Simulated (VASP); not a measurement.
# Si31C32 (a cell with a defect): relaxation of the atoms with PBEsol

Si31C32 (a cell with a defect):

```
Si C
1.0
     8.71371    0.00000    0.00000
     0.00000    8.71371    0.00000
     0.00000    0.00000    8.71371
Si C
31 32
Direct
  0.99830 0.00295 0.00154
  0.00044 0.99844 0.50520
  0.99769 0.50101 0.99917
  0.00341 0.50069 0.50049
  0.50370 0.00152 0.00462
  0.49962 0.99681 0.49786
  0.50225 0.49642 0.99750
  0.25074 0.25159 0.00003
  0.24752 0.24840 0.50216
  0.25241 0.74927 0.00094
  0.24886 0.75155 0.49640
  0.75258 0.25004 0.99790
  0.75195 0.25050 0.49795
  0.74961 0.74955 0.99646
  0.75402 0.75089 0.49930
  0.25055 0.99520 0.25659
  0.24984 0.00093 0.74666
  0.25173 0.50209 0.24709
  0.24790 0.49732 0.74736
  0.74985 0.99851 0.25473
  0.74838 0.00337 0.74811
  0.75008 0.49905 0.25214
  0.74891 0.50385 0.75378
  0.00271 0.25350 0.25146
  0.00113 0.25196 0.75009
  0.99716 0.75094 0.25445
  0.00002 0.74893 0.74723
  0.49849 0.25153 0.24555
  0.49839 0.25210 0.75044
  0.49976 0.74753 0.24715
  0.50228 0.74855 0.74732
  0.12468 0.12316 0.12354
  0.12523 0.12629 0.62563
  0.12385 0.62495 0.12598
  0.12394 0.62389 0.62793
  0.62470 0.12888 0.12380
  0.62551 0.12337 0.62746
  0.62762 0.62572 0.13008
  0.62348 0.62188 0.62298
  0.37625 0.37840 0.12413
  0.37398 0.37263 0.62225
  0.37725 0.87189 0.12746
  0.37486 0.87385 0.62447
  0.87245 0.37235 0.12633
  0.87556 0.37436 0.62564
  0.87222 0.87557 0.12748
  0.87559 0.87237 0.62456
  0.37132 0.12188 0.37780
  0.37141 0.12546 0.87835
  0.37397 0.62260 0.37913
  0.37892 0.62710 0.87624
  0.87616 0.12526 0.37698
  0.87433 0.12158 0.87610
  0.87751 0.62504 0.37417
  0.87488 0.62784 0.87857
  0.12608 0.37396 0.37510
  0.12760 0.37495 0.87240
  0.12688 0.87687 0.37598
  0.12388 0.87500 0.87561
  0.62386 0.37585 0.37479
  0.62391 0.37613 0.88038
  0.63137 0.87148 0.37284
  0.62379 0.87432 0.87355
```

```json
{
 "Program": "VASP 6.6.1",
 "Task": "relaxation of the atoms",
 "Functional": "PBEsol",
 "Potentials or basis": "VASP PAW PBE potentials, release 64 (Si, C)",
 "Cutoff": "520 eV",
 "k mesh": "1 × 1 × 1",
 "Occupations": "fermi-dirac, width 0.05 eV",
 "Spin": "collinear spin",
 "Dipole correction": "no",
 "Further INCAR settings": "LREAL = Auto; ALGO = Normal; EDIFF = 1e-06; IBRION = 2; EDIFFG = -0.03; NSW = 100"
}
```

| Quantity | Value |
| --- | --- |
| Energy gained by relaxing | 29.6 meV/atom |
| Ionic steps | 14 |
| Pressure after relaxing | 1.4 GPa |
| Largest force after relaxing | 0.023 eV/Å |
| Band gap on the k mesh | zero (filled and empty bands touch) |
| Net moment | 2.00 μB per cell |
| Site moments | Si +0.00, +0.01, -0.00 (each value once); C -0.00, +0.02, +0.00, +0.21 (each value once) μB |
| Valence electrons inside the program's atomic spheres | Si 1.68, 1.69 (each value once); C 2.54, 2.53, 2.55, 2.46 (each value once) |

Forces in eV/Å, atoms in the order of the input:
```
Si   0.001 -0.007  0.001
Si   0.001 -0.010 -0.006
Si   0.002  0.002  0.000
Si   0.000  0.005 -0.002
Si   0.003 -0.012 -0.002
Si   0.001 -0.009  0.001
Si   0.002  0.001  0.010
Si  -0.005  0.009 -0.006
Si   0.000  0.004 -0.006
Si  -0.007  0.004  0.008
Si  -0.001 -0.009 -0.001
Si   0.002  0.006  0.007
Si  -0.008  0.002 -0.011
Si   0.004 -0.005 -0.006
Si   0.000  0.002 -0.016
Si  -0.007 -0.008  0.005
Si   0.001 -0.010 -0.003
Si  -0.005 -0.001  0.000
Si  -0.004  0.008  0.002
Si  -0.005 -0.007  0.003
Si   0.006 -0.013 -0.009
Si   0.006  0.012  0.012
Si  -0.003  0.013 -0.007
Si  -0.005  0.005  0.005
Si   0.008  0.004  0.003
Si   0.007 -0.008  0.011
Si  -0.008 -0.004 -0.007
Si   0.003 -0.002  0.008
Si  -0.007  0.013 -0.015
Si   0.006  0.013  0.000
Si   0.001  0.003 -0.009
C    0.009  0.002  0.003
C   -0.004  0.003 -0.004
C   -0.004  0.001 -0.004
C    0.003  0.008  0.002
C    0.002 -0.005 -0.006
C    0.001  0.002 -0.003
C   -0.009  0.001 -0.006
C   -0.005 -0.010  0.020
C   -0.005 -0.002 -0.006
C    0.012 -0.003  0.001
C    0.002  0.008 -0.009
C    0.000  0.004  0.009
C    0.002  0.003 -0.010
C    0.003 -0.010 -0.002
C    0.003  0.001  0.001
C    0.000  0.013  0.001
C    0.003  0.004  0.005
C    0.008 -0.006  0.004
C   -0.002 -0.006 -0.005
C    0.002  0.003  0.005
C    0.005  0.001  0.012
C   -0.005  0.008  0.003
C   -0.004 -0.007  0.005
C    0.003 -0.008  0.003
C    0.000 -0.003  0.004
C   -0.001 -0.001  0.006
C   -0.002  0.008 -0.004
C    0.002 -0.001 -0.002
C    0.005 -0.017  0.007
C   -0.001 -0.006 -0.001
C   -0.001  0.005 -0.003
C   -0.010  0.007  0.006
```

Step by step:
```tsv
step	energy change (eV)	largest force (eV/Å)	pressure (GPa)
1	0.0000	2.1421	0.18
2	-1.0963	1.7575	0.71
3	-1.4459	1.0783	0.26
4	-1.6772	0.6075	0.64
5	-1.6797	0.6722	0.69
6	-1.8047	0.3302	1.06
7	-1.8048	0.3219	1.06
8	-1.8497	0.1902	1.23
9	-1.8501	0.2007	1.25
10	-1.8644	0.0863	1.35
11	-1.8644	0.0811	1.34
12	-1.8667	0.0429	1.38
13	-1.8668	0.0359	1.37
14	-1.8672	0.0226	1.38
```

Final structure:
```
Si C
1.0
     8.71371    0.00000    0.00000
     0.00000    8.71371    0.00000
     0.00000    0.00000    8.71371
Si C
31 32
Direct
  0.00022 0.99984 0.00038
  0.00014 0.99990 0.50041
  0.00018 0.49983 0.00039
  0.00022 0.49984 0.50034
  0.50017 0.99988 0.00044
  0.50023 0.99988 0.50036
  0.50021 0.49984 0.00034
  0.25006 0.24971 0.00021
  0.25048 0.25003 0.49846
  0.25018 0.74990 0.00061
  0.25043 0.74966 0.50239
  0.75036 0.24965 0.00063
  0.74990 0.25021 0.50241
  0.75028 0.75002 0.00019
  0.75004 0.74955 0.49849
  0.25013 0.99956 0.25023
  0.25008 0.00015 0.75055
  0.25051 0.49794 0.25072
  0.25047 0.50169 0.75009
  0.75031 0.00017 0.25026
  0.75033 0.99957 0.75056
  0.74997 0.50171 0.25059
  0.74993 0.49790 0.75016
  0.99999 0.24966 0.25025
  0.00043 0.24969 0.75050
  0.00045 0.75005 0.25016
  0.00003 0.74997 0.75060
  0.49825 0.25020 0.25066
  0.50218 0.25002 0.75026
  0.50220 0.74945 0.25076
  0.49828 0.74955 0.75009
  0.12515 0.12474 0.12534
  0.12457 0.12419 0.62589
  0.12463 0.62532 0.12475
  0.12481 0.62524 0.62585
  0.62564 0.12428 0.12480
  0.62567 0.12444 0.62590
  0.62570 0.62526 0.12503
  0.63834 0.63796 0.63838
  0.37476 0.37444 0.12504
  0.36205 0.36159 0.63856
  0.37480 0.87534 0.12483
  0.37475 0.87528 0.62582
  0.87587 0.37429 0.12479
  0.87559 0.37446 0.62588
  0.87520 0.87496 0.12533
  0.87589 0.87539 0.62592
  0.37476 0.12443 0.37486
  0.37466 0.12427 0.87607
  0.36209 0.63800 0.36240
  0.37477 0.62523 0.87570
  0.87574 0.12430 0.37489
  0.87528 0.12473 0.87541
  0.87566 0.62533 0.37483
  0.87578 0.62540 0.87605
  0.12485 0.37435 0.37492
  0.12457 0.37433 0.87601
  0.12455 0.87550 0.37493
  0.12524 0.87488 0.87549
  0.63822 0.36190 0.36233
  0.62570 0.37440 0.87581
  0.62572 0.87520 0.37498
  0.62569 0.87544 0.87602
```

Levels at points of the mesh, in eV from the Fermi level:
Spin up:
```csv
k point,band 125,band 126,band 127,band 128,band 129,band 130,band 131,band 132
"(0.00, 0.00, 0.00)",-0.81,-0.04,-0.03,-0.03,0.83,0.83,0.83,3.39
```
Spin down:
| k point | band 122 | band 123 | band 124 | band 125 | band 126 | band 127 | band 128 | band 129 |
| --- | --- | --- | --- | --- | --- | --- | --- | --- |
| (0.00, 0.00, 0.00) | -1.45 | -0.72 | -0.72 | -0.72 | 0.62 | 0.62 | 0.62 | 0.84 |

Run time: 16 min on 1 × NVIDIA H100 80GB with 1 thread of Intel(R) Xeon(R) Platinum 8481C CPU @ 2.70GHz (Sapphire Rapids), with other jobs on the host, peak memory 1.6 GiB.

Caveat: the k points lie up to 0.72 Å⁻¹ apart; the PAW data sets were made with another functional, which shifts forces and pressure a little.
